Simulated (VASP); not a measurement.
Given:

```
HfS2
1.0
    1.81083    -3.13645     0.00000
    1.81083     3.13645     0.00000
    0.00000     0.00000     6.19555
Hf S
1 2
Direct
  0.00000   0.00000   0.00000
  0.33333   0.66667   0.23166
  0.66667   0.33333   0.76834
```

The numbers are results of MS2 meta-GGA, VASP's PBE PAW potentials (set 64) (plane waves; VASP), not measurements. Run with 520 eV cut-off, 8×8×4 Γ-centred mesh, tetrahedra with Blöchl corrections, potentials Hf_pv S.

The cores are frozen, which limits the accuracy of field gradients.

Task: Give the principal components of the electric field gradient (V/Å²) and the asymmetry η at each nucleus.

Result: 
```json
[
 {"atom": "Hf1", "Vxx": "12.9", "Vyy": "12.9", "Vzz": "-25.9", "η": "0.00"},
 {"atom": "S2", "Vxx": "1.8", "Vyy": "1.8", "Vzz": "-3.6", "η": "0.00"},
 {"atom": "S3", "Vxx": "1.8", "Vyy": "1.8", "Vzz": "-3.6", "η": "0.00"}
]
```

The compound is HfS2 in the 1T layered structure. It was relaxed first, which changed the volume by +5 %.
